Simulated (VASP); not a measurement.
# MgCdS2 (P1) in VASP: a series of runs

Runs on MgCdS2. Level: r2SCAN. Tasks: single point.

All numbers are computed with VASP 6.6.1; they aren't measurements. Logs are shortened: lines on timing, memory, paths and dates and some standing lists are left out, and cuts for length are marked.

## 1. Starting point

The typed cell holds 4 atoms: a = 6.542 Å, b = 6.542 Å, c = 6.542 Å, α = 33.53°, β = 33.53°, γ = 33.53°.

The cell was built by a generator and needn't be a form met in nature.

## 2. Single point, r2SCAN

POSCAR

```
MgCdS2
1.0
    1.8867760225      1.0893306445      6.1682546546
   -1.8867760225      1.0893306445      6.1682546546
    0.0000000000     -2.1786612889      6.1682546546
Mg Cd S
1 1 2
Direct
    1.0007458863     -0.0026853517     -0.0008312786
    0.4989105934      0.5001608742      0.5007291272
    0.2619533859      0.2520910600      0.2503259090
    0.7418769659      0.7483954927      0.7480325033
```

INCAR.step1

```
SYSTEM = MgCdS2
PREC = Accurate ; ENCUT = 520
ISMEAR = -1 ; SIGMA = 0.02
LREAL = .False. ; LASPH = .True.
NELM = 60 ; NBANDS = 21
GGA = PE ; ALGO = Normal
EDIFF = 1E-4 ; LWAVE = .True.
LCHARG = .False.
```

INCAR.step2

```
SYSTEM = MgCdS2
PREC = Accurate ; ENCUT = 520
EDIFF = 1E-7 ; ISMEAR = -1
SIGMA = 0.02 ; LREAL = .False.
LASPH = .True. ; NELM = 60
ALGO = Normal ; ISIF = 2
LWAVE = .False. ; LCHARG = .False.
METAGGA = R2SCAN ; LMIXTAU = .True.
NBANDS = 21 ; ISTART = 1
```

KPOINTS

```
regular mesh
0
Gamma
  4 4 4
  0 0 0
```

Potentials or basis: VASP PAW PBE potentials, release 64 (Mg, Cd, S).

Launch:

```bash
$ cat potpaw_PBE.64/Mg/POTCAR potpaw_PBE.64/Cd/POTCAR potpaw_PBE.64/S/POTCAR > POTCAR
$ cp INCAR.step1 INCAR
$ mpirun -np 1 vasp_std > vasp.out
$ cp INCAR.step2 INCAR
$ mpirun -np 1 vasp_std > vasp.out
```

OUTCAR:

```text
SYSTEM = MgCdS2
   PREC = Accurate
   ENCUT = 520
   EDIFF = 1E-7
   ISMEAR = -1
   LREAL = .False.
   LASPH = .True.
   NELM = 60
   ISIF = 2
   METAGGA = R2SCAN
   ISTART = 1

 ion  position               nearest neighbor table
   1  0.001  0.997  0.999-   3 2.59   3 2.61   4 2.62   3 2.62   4 2.64   4 2.65
   2  0.499  0.500  0.501-   4 2.71   4 2.71   3 2.71   3 2.71   4 2.72   3 2.74
   3  0.262  0.252  0.250-   1 2.59   1 2.61   1 2.62   2 2.71   2 2.71   2 2.74
   4  0.742  0.748  0.748-   1 2.62   1 2.64   1 2.65   2 2.71   2 2.71   2 2.72

  LATTYP: Found a trigonal (rhomboedric) cell.
 ALAT       =     6.5417070017
 COS(alpha) =     0.8336248287

  Lattice vectors:

 A1 = (   1.8867760225,   1.0893306445,   6.1682546546)
 A2 = (  -1.8867760225,   1.0893306445,   6.1682546546)
 A3 = (   0.0000000000,  -2.1786612889,   6.1682546546)

Analysis of symmetry for initial positions (statically):
=====================================================================
 Subroutine PRICEL returns:
 Original cell was already a primitive cell.

 Routine SETGRP: Setting up the symmetry group for a
 trigonal (rhombohedral) supercell.

 Subroutine GETGRP returns: Found  1 space group operations
 (whereof  1 operations were pure point group operations)
 out of a pool of 12 trial point group operations.

The static configuration has the point symmetry C_1 .

Analysis of symmetry for dynamics (positions and initial velocities):
=====================================================================
 Subroutine PRICEL returns:
 Original cell was already a primitive cell.

 Routine SETGRP: Setting up the symmetry group for a
 trigonal (rhombohedral) supercell.

 Subroutine GETGRP returns: Found  1 space group operations
 (whereof  1 operations were pure point group operations)
 out of a pool of 12 trial point group operations.

The dynamic configuration has the point symmetry C_1 .

 Subroutine INISYM returns: Found  1 space group operations
 (whereof  1 operations are pure point group operations),
 and found     1 'primitive' translations

----------------------------------------------------------------------------------------

                                     Primitive cell

  volume of cell :      76.0665

  direct lattice vectors                    reciprocal lattice vectors
     1.886776023  1.089330644  6.168254655     0.265002308  0.152999154  0.054040138
    -1.886776023  1.089330644  6.168254655    -0.265002308  0.152999154  0.054040138
     0.000000000 -2.178661289  6.168254655     0.000000000 -0.305998307  0.054040138

  length of vectors
     6.541707002  6.541707002  6.541707002     0.310733488  0.310733488  0.310733488

  position of ions in fractional coordinates (direct lattice)
     0.000745886  0.997314648  0.999168721
     0.498910593  0.500160874  0.500729127
     0.261953386  0.252091060  0.250325909
     0.741876966  0.748395493  0.748032503

  ion indices of the primitive-cell ions
   primitive index   ion index
                 1           1
                 2           2
                 3           3
                 4           4

----------------------------------------------------------------------------------------

 KPOINTS: regular mesh

Automatic generation of k-mesh.
 Grid dimensions read from file:
 generate k-points for:    4    4    4

 Generating k-lattice:

  Cartesian coordinates                     Fractional coordinates (reciprocal lattice)
     0.066250577  0.038249788  0.013510035     0.250000000 -0.000000000  0.000000000
    -0.066250577  0.038249788  0.013510035    -0.000000000  0.250000000  0.000000000
     0.000000000 -0.076499577  0.013510035     0.000000000  0.000000000  0.250000000

  Length of vectors
     0.077683372  0.077683372  0.077683372

  Shift w.r.t. Gamma in fractional coordinates (k-lattice)
     0.000000000  0.000000000  0.000000000

 Subroutine IBZKPT returns following result:
 ===========================================

 Found     36 irreducible k-points:

 Following reciprocal coordinates:
            Coordinates               Weight
  0.000000  0.000000  0.000000      1.000000
  0.250000  0.000000  0.000000      2.000000
  0.000000  0.250000  0.000000      2.000000
  0.000000  0.000000  0.250000      2.000000
  0.500000  0.000000  0.000000      1.000000
  0.000000  0.500000  0.000000      1.000000
[... 16 lines left out ...]
  0.250000  0.250000  0.250000      2.000000
  0.500000  0.250000  0.250000      2.000000
 [... further k-points ...]
   k-points           NKPTS =     36   k-points in BZ     NKDIM =     36   number of bands    NBANDS=     21
   number of dos      NEDOS =    301   number of ions     NIONS =      4
   total plane-waves  NPLWV = 125000
   dimension x,y,z NGX =    50 NGY =   50 NGZ =   50
   dimension x,y,z NGXF=   100 NGYF=  100 NGZF=  100
   ions per type =               1   1   2
   NGX,Y,Z   is equivalent  to a cutoff of  12.71, 12.71, 12.71 a.u.
   NGXF,Y,Z  is equivalent  to a cutoff of  25.41, 25.41, 25.41 a.u.
 SYSTEM =  MgCdS2
   PREC   = accura    normal or accurate (medium, high low for compatibility)
   ISTART =      1    job   : 0-new  1-cont  2-samecut
   ICHARG =      0    charge: 1-file 2-atom 10-const
   ISPIN  =      1    spin polarized calculation?
   LNONCOLLINEAR =      F non collinear calculations
   LSORBIT =      F    spin-orbit coupling
   LASPH  =      T    aspherical Exc in radial PAW
   ENCUT  =  520.0 eV  38.22 Ry    6.18 a.u.  12.16 12.16 12.16*2*pi/ulx,y,z
   NELM   =     60;   NELMIN=  2; NELMDL=  0     # of ELM steps
   EDIFF  = 0.1E-06   stopping-criterion for ELM
   LREAL  =      F    real-space projection
   EDIFFG = 0.1E-05   stopping-criterion for IOM
   NSW    =      0    number of steps for IOM
   IBRION =     -1    ionic relax: 0-MD 1-quasi-New 2-CG
   NFREE  =      0    steps in history (QN), initial steepest desc. (CG)
   ISIF   =      2    stress and relaxation
   ISYM   =      2    0-nonsym 1-usesym 2-fastsym
   POTIM  = 0.5000    time-step for ionic-motion
   TEBEG  =    0.0;   TEEND  =   0.0 temperature during run
   PSTRESS=    0.0 pullay stress
   NELECT =      26.0000    total number of electrons
   NUPDOWN=      -1.0000    fix difference up-down
   EMIN   =  10.00;   EMAX   =-10.00  energy-range for DOS
   EFERMI =   0.00;   METHOD = LEGACY
[... 12 lines left out ...]
   AEXX    =    0.0000 exact exchange contribution
   IVDW    =     0    specifies the selected vdW correction
   LEPSILON=     F    determine dielectric tensor
   LRPA    =     F    only Hartree local field effects (RPA)
 non-spin polarized calculation
  energy-cutoff  :      520.00
  volume of cell :       76.07
 maximum number of plane-waves:      2059
 NGX is ok and might be reduce to    50
   NGX = 25   NGY = 25   NGZ = 25

 number of electron      26.0000002 magnetization

 Free energy of the ion-electron system (eV)
  ---------------------------------------------------
  ext. energy  EPLUGINS =         0.00000000
  ---------------------------------------------------
  free energy    TOTEN  =       -44.90672538 eV

  energy without entropy =      -44.90672538  energy(sigma->0) =      -44.90672538

 E-fermi :   3.5477     XC(G=0): -10.5542

 val. band max:        3.0807411266   @ k =   0.5000   0.5000   0.5000
 cond. band min:       4.9701204490   @ k =   0.5000   0.5000   0.0000
 fundamental gap:      1.8893793224
 Fermi energy:         3.5477424001

 k-point     1 :       0.0000    0.0000    0.0000
  band No.  band energies     occupation
      1     -10.1549      2.00000
      2      -8.8989      2.00000
      3      -4.8283      2.00000
      4      -4.8207      2.00000
      5      -4.8037      2.00000
      6      -4.5547      2.00000
[... 13 lines left out ...]
     20      12.1195      0.00000
     21      13.1942      0.00000

 k-point     2 :       0.2500    0.0000    0.0000
  band No.  band energies     occupation
      1      -9.6740      2.00000
      2      -8.8256      2.00000
      3      -4.7903      2.00000
      4      -4.7678      2.00000
      5      -4.6302      2.00000
      6      -4.5235      2.00000
[... 13 lines left out ...]
     20      12.5386      0.00000
     21      12.5511      0.00000

 k-point     3 :       0.0000    0.2500    0.0000
  band No.  band energies     occupation
      1      -9.6687      2.00000
      2      -8.8354      2.00000
      3      -4.7854      2.00000
      4      -4.7570      2.00000
      5      -4.6306      2.00000
      6      -4.5241      2.00000
[... 13 lines left out ...]
     20      12.4638      0.00000
     21      12.5974      0.00000

 k-point     4 :       0.0000    0.0000    0.2500
  band No.  band energies     occupation
      1      -9.6683      2.00000
      2      -8.8362      2.00000
      3      -4.7849      2.00000
      4      -4.7562      2.00000
      5      -4.6307      2.00000
      6      -4.5239      2.00000
[... 13 lines left out ...]
     20      12.4680      0.00000
     21      12.5915      0.00000

 k-point     5 :       0.5000    0.0000    0.0000
  band No.  band energies     occupation
      1      -9.0948      2.00000
      2      -8.7069      2.00000
      3      -4.8008      2.00000
      4      -4.7783      2.00000
      5      -4.6643      2.00000
      6      -4.4064      2.00000
[... 13 lines left out ...]
     20      12.8433      0.00000
     21      12.8790      0.00000

 k-point     6 :       0.0000    0.5000    0.0000
  band No.  band energies     occupation
      1      -9.0760      2.00000
      2      -8.7321      2.00000
      3      -4.7980      2.00000
      4      -4.7676      2.00000
      5      -4.6613      2.00000
      6      -4.4058      2.00000
[... 13 lines left out ...]
     20      12.8346      0.00000
     21      12.8633      0.00000

 k-point     7 :       0.0000    0.0000    0.5000
  band No.  band energies     occupation
      1      -9.0745      2.00000
      2      -8.7342      2.00000
      3      -4.7977      2.00000
      4      -4.7667      2.00000
      5      -4.6611      2.00000
      6      -4.4058      2.00000
[... 13 lines left out ...]
     20      12.8342      0.00000
     21      12.8604      0.00000
[... 291 lines left out ...]
      1      -8.9346      2.00000
      2      -8.8811      2.00000
      3      -4.8160      2.00000
      4      -4.7594      2.00000
      5      -4.5852      2.00000
      6      -4.4057      2.00000
[... 13 lines left out ...]
     20      15.0206      0.00000
     21      16.0843      0.00000

 k-point    21 :       0.5000   -0.0000    0.5000
  band No.  band energies     occupation
      1      -8.9340      2.00000
      2      -8.8815      2.00000
      3      -4.8163      2.00000
      4      -4.7603      2.00000
      5      -4.5854      2.00000
      6      -4.4058      2.00000
[... 13 lines left out ...]
     20      15.0237      0.00000
     21      16.0833      0.00000

 k-point    22 :      -0.0000    0.5000    0.5000
  band No.  band energies     occupation
      1      -8.9350      2.00000
      2      -8.8780      2.00000
      3      -4.8189      2.00000
      4      -4.7706      2.00000
      5      -4.5888      2.00000
      6      -4.4063      2.00000
[... 13 lines left out ...]
     20      15.0602      0.00000
     21      16.0925      0.00000

 k-point    23 :       0.2500    0.2500    0.2500
  band No.  band energies     occupation
      1     -10.0093      2.00000
      2      -9.1309      2.00000
      3      -4.8267      2.00000
      4      -4.8187      2.00000
      5      -4.7706      2.00000
      6      -4.5543      2.00000
[... 13 lines left out ...]
     20      12.1759      0.00000
     21      12.7028      0.00000

 k-point    24 :       0.5000    0.2500    0.2500
  band No.  band energies     occupation
      1      -9.5228      2.00000
      2      -9.0114      2.00000
      3      -4.8307      2.00000
      4      -4.7648      2.00000
      5      -4.6214      2.00000
      6      -4.5762      2.00000
[... 13 lines left out ...]
     20      11.7687      0.00000
     21      13.4212      0.00000

 [... further k-points ...]
[... 5 lines left out ...]
  --------------------------------------------------------------------------------------
  -------------------------------------------------------------------------------------
  Total        0.1352997      0.1457696     -0.0291722     -0.0104709      0.0295832      0.0400471
  in kB        2.8497959      3.0703230     -0.6144489     -0.2205463      0.6231056      0.8435052
  external PRESSURE =       1.7685567 kB  Pullay stress =       0.0000000 kB

 VOLUME and BASIS-vectors are now :
 -----------------------------------------------------------------------------
  energy-cutoff  :      520.00
  volume of cell :       76.07
      direct lattice vectors                 reciprocal lattice vectors
     1.886776023  1.089330644  6.168254655     0.265002308  0.152999154  0.054040138
    -1.886776023  1.089330644  6.168254655    -0.265002308  0.152999154  0.054040138
     0.000000000 -2.178661289  6.168254655     0.000000000 -0.305998307  0.054040138

 POSITION                                       TOTAL-FORCE (eV/Angst)
 -----------------------------------------------------------------------------------
     -1.88030     -1.08963     12.31942        -0.007522      0.011537      0.112541
     -0.00236     -0.00260      9.25115         0.012068      0.012626     -0.042871
      0.01861      0.01459      4.71483        -0.035145     -0.035232      0.009313
     -0.01230     -0.00631     13.80643         0.030599      0.011068     -0.078983
 -----------------------------------------------------------------------------------
    total drift:                               -0.000106     -0.000077      0.000413

  FREE ENERGIE OF THE ION-ELECTRON SYSTEM (eV)
  ---------------------------------------------------
  free  energy   TOTEN  =       -44.9067253799 eV

  energy  without entropy=      -44.9067253799  energy(sigma->0) =      -44.90672538
```

Run time: 4.9 min. Hardware: 1 thread of AMD EPYC 9R45 (Zen 5), shared host; peak memory 0.38 GiB.

What came out:

* Free energy: -44.9067 eV
* Pressure: 0.2 GPa
* Largest force: 0.113 eV/Å
* Band gap on the k mesh: 1.89 eV, indirect (least direct gap 2.11 eV)

Forces in eV/Å, atoms in the order of the input:
```
Mg  -0.008  0.012  0.113
Cd   0.012  0.013 -0.043
S   -0.035 -0.035  0.009
S    0.031  0.011 -0.079
```

Caveat: the k mesh is coarse (spacing up to 0.49 Å⁻¹), so the values aren't converged; the PAW data sets were made with another functional, which shifts forces and pressure a little. r2SCAN opens gaps a little over a GGA but as a rule still falls short of measured ones.

## 3. Single point, r2SCAN

POSCAR

```
MgCdS2
1.0
    1.8867760225      1.0893306445      6.1682546546
   -1.8867760225      1.0893306445      6.1682546546
    0.0000000000     -2.1786612889      6.1682546546
Mg Cd S
1 1 2
Direct
    1.0001564213     -0.0027543521     -0.0023961325
    0.4978708820      0.4993342248      0.5021882416
    0.2704761517      0.2514118857      0.2450259868
    0.7372736800      0.7510506199      0.7510039661
```

INCAR.step1

```
  PREC = Accurate
  ENCUT = 520
  ISMEAR = -1
  SIGMA = 0.02
  LREAL = F
  LASPH = T
  NELM = 100
  NBANDS = 21
  GGA = PE
  ALGO = Normal
  EDIFF = 1E-4
  LWAVE = T
  LCHARG = F
```

INCAR.step2

```
  PREC = Accurate
  ENCUT = 520
  EDIFF = 1E-6
  ISMEAR = -1
  SIGMA = 0.02
  LREAL = F
  LASPH = T
  NELM = 100
  ALGO = Normal
  ISIF = 2
  LWAVE = F
  LCHARG = F
  METAGGA = R2SCAN
  LMIXTAU = T
  NBANDS = 21
  ISTART = 1
```

KPOINTS

```
Automatic mesh
0
Gamma
  4 4 4
```

Potentials or basis: VASP PAW PBE potentials, release 64 (Mg, Cd, S).

Launch:

```bash
$ cat potpaw_PBE.64/Mg/POTCAR potpaw_PBE.64/Cd/POTCAR potpaw_PBE.64/S/POTCAR > POTCAR
$ cp INCAR.step1 INCAR
$ mpirun -np 1 vasp_std > vasp.out
$ cp INCAR.step2 INCAR
$ mpirun -np 1 vasp_std > vasp.out
```

Run time: 4.9 min. Hardware: 1 thread of AMD EPYC 9R45 (Zen 5), shared host; peak memory 0.38 GiB.

Results (log left out):

- Free energy: -44.9006 eV
- Pressure: 0.2 GPa
- Largest force: 0.211 eV/Å
- Band gap on the k mesh: 1.85 eV, indirect (least direct gap 2.10 eV)

Forces on the atoms (eV/Å):
```
Mg   0.017  0.027  0.209
Cd   0.004  0.033 -0.058
S   -0.079 -0.085 -0.081
S    0.058  0.025 -0.070
```

Stress tensor (GPa, compression positive):
```
 0.34 -0.02  0.20
-0.02  0.36  0.17
 0.20  0.17 -0.01
```

Levels at points of the mesh, in eV from the valence-band top:
```tsv
k point	band 11	band 12	band 13	band 14	band 15	band 16
(0.00, 0.00, 0.00)	-0.43	-0.35	-0.33	2.80	4.59	6.93
(0.50, 0.00, 0.00)	-1.97	-1.45	-1.08	3.54	4.46	6.50
(0.00, 0.50, 0.00)	-1.83	-1.45	-1.10	3.54	4.44	6.81
(0.00, 0.00, 0.50)	-1.80	-1.45	-1.11	3.54	4.44	6.87
(0.50, 0.50, 0.00)	-1.98	-0.36	-0.25	1.85	4.51	5.62
(0.50, 0.00, 0.50)	-1.98	-0.36	-0.25	1.85	4.50	5.63
(0.00, 0.50, 0.50)	-2.00	-0.31	-0.30	1.89	4.49	5.64
(0.50, 0.50, 0.50)	-0.76	-0.13	0.00	4.63	4.91	7.48
```

Caveat: the k mesh is coarse (spacing up to 0.49 Å⁻¹), so the values aren't converged; the PAW data sets were made with another functional, which shifts forces and pressure a little. r2SCAN opens gaps a little over a GGA but as a rule still falls short of measured ones.

## 4. Single point, r2SCAN

POSCAR

```
MgCdS2
1.0
    1.8867760225      1.0893306445      6.1682546546
   -1.8867760225      1.0893306445      6.1682546546
    0.0000000000     -2.1786612889      6.1682546546
Mg Cd S
1 1 2
Direct
    0.9997815528     -0.0018524395     -0.0039915502
    0.4965198588      0.4987633684      0.5039413538
    0.2768928719      0.2519280645      0.2407335431
    0.7315443765      0.7538178204      0.7546448673
```

INCAR.step1

```
PREC = Accurate ; ENCUT = 520
ISMEAR = -1 ; SIGMA = 0.02
LREAL = False ; LASPH = True
NELM = 80 ; NBANDS = 21
GGA = PE ; ALGO = Normal
EDIFF = 1E-4 ; LWAVE = True
LCHARG = False
```

INCAR.step2

```
PREC = Accurate ; ENCUT = 520
EDIFF = 1E-6 ; ISMEAR = -1
SIGMA = 0.02 ; LREAL = False
LASPH = True ; NELM = 80
ALGO = Normal ; ISIF = 2
LWAVE = False ; LCHARG = False
METAGGA = R2SCAN ; LMIXTAU = True
NBANDS = 21 ; ISTART = 1
```

KPOINTS is that of step 3.

Launch:

```bash
$ cat potpaw_PBE.64/Mg/POTCAR potpaw_PBE.64/Cd/POTCAR potpaw_PBE.64/S/POTCAR > POTCAR
$ cp INCAR.step1 INCAR
$ mpirun -np 1 vasp_std > vasp.out
$ cp INCAR.step2 INCAR
$ mpirun -np 1 vasp_std > vasp.out
```

Run time: 5.2 min. Hardware: 1 thread of AMD EPYC 9R45 (Zen 5), shared host; peak memory 0.38 GiB.

Results (log left out):

| Item | Value |
| --- | --- |
| Free energy | -44.8922 eV |
| Pressure | 0.3 GPa |
| Largest force | 0.274 eV/Å |
| Band gap on the k mesh | 1.82 eV, indirect (least direct gap 2.10 eV) |

Forces on the atoms (eV/Å):
```
Mg   0.040  0.037  0.269
Cd  -0.012  0.050 -0.057
S   -0.117 -0.130 -0.175
S    0.089  0.044 -0.037
```

Stress tensor (GPa, compression positive):
```
0.44 0.01 0.31
0.01 0.43 0.29
0.31 0.29 0.07
```

Levels at points of the mesh, in eV from the valence-band top:
```
           k point  band 9  band 10  band 11  band 12  band 13  band 14  band 15  band 16  band 17  band 18
(0.00, 0.00, 0.00)   -0.58    -0.54    -0.46    -0.37    -0.34     2.76     4.56     6.90     6.92     8.37
(0.50, 0.00, 0.00)   -4.01    -2.28    -2.06    -1.47    -1.10     3.50     4.43     6.36     7.57     8.44
(0.00, 0.50, 0.00)   -4.11    -2.48    -1.86    -1.48    -1.14     3.51     4.41     6.78     7.21     8.35
(0.00, 0.00, 0.50)   -4.11    -2.52    -1.80    -1.49    -1.15     3.50     4.40     6.90     7.15     8.34
(0.50, 0.50, 0.00)   -4.36    -2.04    -2.00    -0.42    -0.28     1.82     4.47     5.59     6.87     6.88
(0.50, 0.00, 0.50)   -4.36    -2.04    -2.01    -0.41    -0.28     1.83     4.46     5.60     6.85     6.88
(0.00, 0.50, 0.50)   -4.34    -2.04    -2.04    -0.37    -0.32     1.89     4.45     5.61     6.81     6.87
(0.50, 0.50, 0.50)   -3.12    -0.88    -0.79    -0.19     0.00     4.59     4.87     7.40     7.78     7.94
```

Caveat: the k mesh is coarse (spacing up to 0.49 Å⁻¹), so the values aren't converged; the PAW data sets were made with another functional, which shifts forces and pressure a little. r2SCAN opens gaps a little over a GGA but as a rule still falls short of measured ones.
